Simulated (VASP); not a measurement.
# RbSnHBr2 (P4/mmm) in VASP: single point with LDA

Aim: the single point of RbSnHBr2 with LDA.

Everything below comes from runs of VASP 6.6.1. Logs are shortened: lines on timing, memory, paths and dates and some standing lists are left out, and cuts for length are marked.

### 1 Starting point

It takes space group P4/mmm (No. 123, tetragonal). The conventional cell has a = 5.244 Å, b = 5.244 Å, c = 5.244 Å, α = 90.00°, β = 90.00°, γ = 90.00°. Around Rb (site symmetry 4/mmm) lie 8 Br at 3.71 Å and 4 H at 3.71 Å. Sn (site symmetry 4/mmm) has 4 Br at 2.62 Å and 2 H at 2.62 Å as nearest neighbours. Br (site symmetry mmm) is surrounded by 2 Sn at 2.62 Å. H (site symmetry 4/mmm) has 2 Sn at 2.62 Å as nearest neighbours.

The cell was built by a generator and needn't be a form met in nature.

### 2 Single point, LDA

Contents of INCAR:

```
ALGO = Normal ; EDIFF = 1E-6
ENCUT = 520 ; GGA = CA
ISIF = 2 ; ISMEAR = 0
LASPH = T ; LCHARG = F
LREAL = F ; LWAVE = F
NBANDS = 27 ; NELM = 60
PREC = Accurate ; SIGMA = 0.1
```

Contents of KPOINTS:

```
k-points
0
Gamma
  4 4 4
```

Contents of POSCAR:

```
RbSnHBr2
1.0
    5.2444666700      0.0000000000      0.0000000000
    0.0000000000      5.2444666700      0.0000000000
    0.0000000000      0.0000000000      5.2444666700
Rb Sn Br H
1 1 2 1
Direct
    0.0000000000      0.0000000000      0.0000000000
    0.5000000000      0.5000000000      0.5000000000
    0.5000000000      0.0000000000      0.5000000000
    0.0000000000      0.5000000000      0.5000000000
    0.5000000000      0.5000000000      0.0000000000
```

Potentials or basis: VASP PAW LDA potentials, release 64 (Rb_sv, Sn_d, Br, H).

The run is started by

```bash
$ cat potpaw_LDA.64/Rb_sv/POTCAR potpaw_LDA.64/Sn_d/POTCAR potpaw_LDA.64/Br/POTCAR potpaw_LDA.64/H/POTCAR > POTCAR
$ mpirun -np 1 vasp_std > vasp.out
```

OUTCAR:

```text
EDIFF = 1E-6
   ENCUT = 520
   GGA = CA
   ISIF = 2
   ISMEAR = 0
   LASPH = T
   LREAL = F
   NELM = 60
   PREC = Accurate

 ion  position               nearest neighbor table
   1  0.000  0.000  0.000-   3 3.71   4 3.71   3 3.71   4 3.71   4 3.71   4 3.71   3 3.71   3 3.71
                             2 4.54   2 4.54   2 4.54   2 4.54   2 4.54   2 4.54   2 4.54   2 4.54
   2  0.500  0.500  0.500-   3 2.62   4 2.62   3 2.62   4 2.62   1 4.54   1 4.54   1 4.54   1 4.54
                             1 4.54   1 4.54   1 4.54   1 4.54
   3  0.500  0.000  0.500-   2 2.62   2 2.62   1 3.71   1 3.71   1 3.71   1 3.71
   4  0.000  0.500  0.500-   2 2.62   2 2.62   1 3.71   1 3.71   1 3.71   1 3.71
   5  0.500  0.500  0.000-

  LATTYP: Found a simple cubic cell.
 ALAT       =     5.2444666700

  Lattice vectors:

 A1 = (   5.2444666700,   0.0000000000,   0.0000000000)
 A2 = (   0.0000000000,   5.2444666700,   0.0000000000)
 A3 = (   0.0000000000,   0.0000000000,   5.2444666700)

Analysis of symmetry for initial positions (statically):
=====================================================================
 Subroutine PRICEL returns:
 Original cell was already a primitive cell.

 Routine SETGRP: Setting up the symmetry group for a
 simple cubic supercell.

 Subroutine GETGRP returns: Found 16 space group operations
 (whereof 16 operations were pure point group operations)
 out of a pool of 48 trial point group operations.

The static configuration has the point symmetry D_4h.

Analysis of symmetry for dynamics (positions and initial velocities):
=====================================================================
 Subroutine PRICEL returns:
 Original cell was already a primitive cell.

 Routine SETGRP: Setting up the symmetry group for a
 simple cubic supercell.

 Subroutine GETGRP returns: Found 16 space group operations
 (whereof 16 operations were pure point group operations)
 out of a pool of 48 trial point group operations.

The dynamic configuration has the point symmetry D_4h.

 Subroutine INISYM returns: Found 16 space group operations
 (whereof 16 operations are pure point group operations),
 and found     1 'primitive' translations

----------------------------------------------------------------------------------------

                                     Primitive cell

  volume of cell :     144.2461

  direct lattice vectors                    reciprocal lattice vectors
     5.244466670  0.000000000  0.000000000     0.190677158  0.000000000  0.000000000
     0.000000000  5.244466670  0.000000000     0.000000000  0.190677158  0.000000000
     0.000000000  0.000000000  5.244466670     0.000000000  0.000000000  0.190677158

  length of vectors
     5.244466670  5.244466670  5.244466670     0.190677158  0.190677158  0.190677158

  position of ions in fractional coordinates (direct lattice)
     0.000000000  0.000000000  0.000000000
     0.500000000  0.500000000  0.500000000
     0.500000000  0.000000000  0.500000000
     0.000000000  0.500000000  0.500000000
     0.500000000  0.500000000  0.000000000

  ion indices of the primitive-cell ions
   primitive index   ion index
                 1           1
                 2           2
                 3           3
                 4           4
                 5           5

----------------------------------------------------------------------------------------

 KPOINTS: k-points

Automatic generation of k-mesh.
 Grid dimensions read from file:
 generate k-points for:    4    4    4

 Generating k-lattice:

  Cartesian coordinates                     Fractional coordinates (reciprocal lattice)
     0.047669290  0.000000000  0.000000000     0.250000000  0.000000000  0.000000000
     0.000000000  0.047669290  0.000000000     0.000000000  0.250000000  0.000000000
     0.000000000  0.000000000  0.047669290     0.000000000  0.000000000  0.250000000

  Length of vectors
     0.047669290  0.047669290  0.047669290

  Shift w.r.t. Gamma in fractional coordinates (k-lattice)
     0.000000000  0.000000000  0.000000000

 Subroutine IBZKPT returns following result:
 ===========================================

 Found     18 irreducible k-points:

 Following reciprocal coordinates:
            Coordinates               Weight
  0.000000  0.000000  0.000000      1.000000
  0.250000  0.000000  0.000000      4.000000
  0.000000  0.000000  0.250000      2.000000
  0.500000  0.000000  0.000000      2.000000
  0.000000  0.000000  0.500000      1.000000
  0.250000  0.250000  0.000000      4.000000
[... 10 lines left out ...]
  0.250000  0.500000  0.500000      4.000000
  0.500000  0.500000  0.500000      1.000000
   k-points           NKPTS =     18   k-points in BZ     NKDIM =     18   number of bands    NBANDS=     27
   number of dos      NEDOS =    301   number of ions     NIONS =      5
   total plane-waves  NPLWV =  64000
   dimension x,y,z NGX =    40 NGY =   40 NGZ =   40
   dimension x,y,z NGXF=    80 NGYF=   80 NGZF=   80
   ions per type =               1   1   2   1
   NGX,Y,Z   is equivalent  to a cutoff of  12.68, 12.68, 12.68 a.u.
   NGXF,Y,Z  is equivalent  to a cutoff of  25.36, 25.36, 25.36 a.u.
 SYSTEM =  unknown system
   PREC   = accura    normal or accurate (medium, high low for compatibility)
   ISTART =      0    job   : 0-new  1-cont  2-samecut
   ICHARG =      2    charge: 1-file 2-atom 10-const
   ISPIN  =      1    spin polarized calculation?
   LNONCOLLINEAR =      F non collinear calculations
   LSORBIT =      F    spin-orbit coupling
   LASPH  =      T    aspherical Exc in radial PAW
   ENCUT  =  520.0 eV  38.22 Ry    6.18 a.u.   9.75  9.75  9.75*2*pi/ulx,y,z
   NELM   =     60;   NELMIN=  2; NELMDL= -5     # of ELM steps
   EDIFF  = 0.1E-05   stopping-criterion for ELM
   LREAL  =      F    real-space projection
   EDIFFG = 0.1E-04   stopping-criterion for IOM
   NSW    =      0    number of steps for IOM
   IBRION =     -1    ionic relax: 0-MD 1-quasi-New 2-CG
   NFREE  =      0    steps in history (QN), initial steepest desc. (CG)
   ISIF   =      2    stress and relaxation
   ISYM   =      2    0-nonsym 1-usesym 2-fastsym
   POTIM  = 0.5000    time-step for ionic-motion
   TEBEG  =    0.0;   TEEND  =   0.0 temperature during run
   PSTRESS=    0.0 pullay stress
   NELECT =      38.0000    total number of electrons
   NUPDOWN=      -1.0000    fix difference up-down
   EMIN   =  10.00;   EMAX   =-10.00  energy-range for DOS
   EFERMI =   0.00;   METHOD = LEGACY
   ISMEAR =     0;   SIGMA  =   0.10  broadening in eV -4-tet -1-fermi 0-gaus
   EFERMI_NEDOS =   21; number of points for ismear=-14 and -15
   IALGO  =     38    algorithm
   IMIX   =      4    mixing-type and parameters
     AMIX     =   0.40;   BMIX     =  1.00
     AMIX_MAG =   1.60;   BMIX_MAG =  1.00
  volume/ion in A,a.u.               =      28.85       194.68
  Fermi-wavevector in a.u.,A,eV,Ry     =   1.049465  1.983202 14.985146  1.101377
  Thomas-Fermi vector in A             =   2.184429
   LORBIT       =      0    0 simple, 1 ext, 2 COOP (PROOUT), +10 PAW based schemes
   GGA     = CA    functional components
   LHFCALC =     F    Hartree Fock is set to
   AEXX    =    0.0000 exact exchange contribution
   IVDW    =     0    specifies the selected vdW correction
   LEPSILON=     F    determine dielectric tensor
   LRPA    =     F    only Hartree local field effects (RPA)
 non-spin polarized calculation
 Gauss-broadening in eV      SIGMA  =   0.10
  energy-cutoff  :      520.00
  volume of cell :      144.25
 maximum number of plane-waves:      3912
 NGX is ok and might be reduce to    40
   NGX = 19   NGY = 19   NGZ = 19

 number of electron      37.9999993 magnetization

 Free energy of the ion-electron system (eV)
  ---------------------------------------------------
  ext. energy  EPLUGINS =         0.00000000
  ---------------------------------------------------
  free energy    TOTEN  =       -15.65240051 eV

  energy without entropy =      -15.64873379  energy(sigma->0) =      -15.65056715

 E-fermi :   3.1265     XC(G=0):  -8.4954

 val. band max:        3.0814892367   @ k =   0.5000   0.2500   0.0000
 cond. band min:       3.2411508478   @ k =   0.5000   0.5000   0.2500
 fundamental gap:      0.1596616111
 Fermi energy:         3.1264715076

 k-point     1 :       0.0000    0.0000    0.0000
  band No.  band energies     occupation
      1     -24.9252      2.00000
      2     -19.1560      2.00000
      3     -18.9848      2.00000
      4     -18.9145      2.00000
      5     -18.8857      2.00000
      6     -18.8857      2.00000
[... 19 lines left out ...]
     26       6.8842      0.00000
     27       8.5512      0.00000

 k-point     2 :       0.2500    0.0000    0.0000
  band No.  band energies     occupation
      1     -24.9247      2.00000
      2     -19.1417      2.00000
      3     -18.9856      2.00000
      4     -18.9071      2.00000
      5     -18.8865      2.00000
      6     -18.8857      2.00000
[... 19 lines left out ...]
     26       7.6767      0.00000
     27       7.7864      0.00000

 k-point     3 :       0.0000    0.0000    0.2500
  band No.  band energies     occupation
      1     -24.9246      2.00000
      2     -19.1559      2.00000
      3     -18.9848      2.00000
      4     -18.9137      2.00000
      5     -18.8858      2.00000
      6     -18.8858      2.00000
[... 19 lines left out ...]
     26       7.4373      0.00000
     27       8.7725      0.00000

 k-point     4 :       0.5000    0.0000    0.0000
  band No.  band energies     occupation
      1     -24.9242      2.00000
      2     -19.1282      2.00000
      3     -18.9864      2.00000
      4     -18.8986      2.00000
      5     -18.8872      2.00000
      6     -18.8857      2.00000
[... 19 lines left out ...]
     26       7.8578      0.00000
     27       8.9648      0.00000
[... 336 lines left out ...]
      4     -18.8874      2.00000
      5     -18.8874      2.00000
      6     -18.8864      2.00000
[... 19 lines left out ...]
     26       8.3660      0.00000
     27       8.3661      0.00000

 k-point    17 :       0.2500    0.5000    0.5000
  band No.  band energies     occupation
      1     -24.9226      2.00000
      2     -19.1113      2.00000
      3     -18.9872      2.00000
      4     -18.8917      2.00000
      5     -18.8875      2.00000
      6     -18.8867      2.00000
[... 19 lines left out ...]
     26       7.6906      0.00000
     27       7.7273      0.00000

 k-point    18 :       0.5000    0.5000    0.5000
  band No.  band energies     occupation
      1     -24.9222      2.00000
      2     -19.0951      2.00000
      3     -18.9881      2.00000
      4     -18.8875      2.00000
      5     -18.8875      2.00000
      6     -18.8855      2.00000
[... 19 lines left out ...]
     26       8.0545      0.00000
     27       8.0545      0.00000

------------------------ aborting loop because EDIFF is reached ----------------------------------------

  FORCE on cell =-STRESS in cart. coord.  units (eV):
  Direction    XX          YY          ZZ          XY          YZ          ZX
  --------------------------------------------------------------------------------------
  -------------------------------------------------------------------------------------
  Total        7.3304469      7.3304469     -4.5317991      0.0000000      0.0000000      0.0000000
  in kB       81.4211152     81.4211152    -50.3358311      0.0000000      0.0000000      0.0000000
  external PRESSURE =      37.5021331 kB  Pullay stress =       0.0000000 kB

 VOLUME and BASIS-vectors are now :
 -----------------------------------------------------------------------------
  energy-cutoff  :      520.00
  volume of cell :      144.25
      direct lattice vectors                 reciprocal lattice vectors
     5.244466670  0.000000000  0.000000000     0.190677158  0.000000000  0.000000000
     0.000000000  5.244466670  0.000000000     0.000000000  0.190677158  0.000000000
     0.000000000  0.000000000  5.244466670     0.000000000  0.000000000  0.190677158

 POSITION                                       TOTAL-FORCE (eV/Angst)
 -----------------------------------------------------------------------------------
      0.00000      0.00000      0.00000         0.000000      0.000000      0.000000
      2.62223      2.62223      2.62223         0.000000      0.000000      0.000000
      2.62223      0.00000      2.62223         0.000000      0.000000      0.000000
      0.00000      2.62223      2.62223         0.000000      0.000000      0.000000
      2.62223      2.62223      0.00000         0.000000      0.000000      0.000000
 -----------------------------------------------------------------------------------
    total drift:                               -0.000000      0.000000     -0.000000

  FREE ENERGIE OF THE ION-ELECTRON SYSTEM (eV)
  ---------------------------------------------------
  free  energy   TOTEN  =       -15.6524005136 eV

  energy  without entropy=      -15.6487337876  energy(sigma->0) =      -15.65056715
```

Run time: 38 s. Hardware: 1 thread of AMD EPYC 9R14 (Zen 4), shared host; peak memory 0.21 GiB.

Results:

- Free energy: -15.6524 eV
- Pressure: 3.8 GPa
- Band gap on the k mesh: none (metal or under the smearing width)

Stress tensor (GPa, compression positive):
```
 8.14  0.00  0.00
 0.00  8.14  0.00
 0.00  0.00 -5.03
```
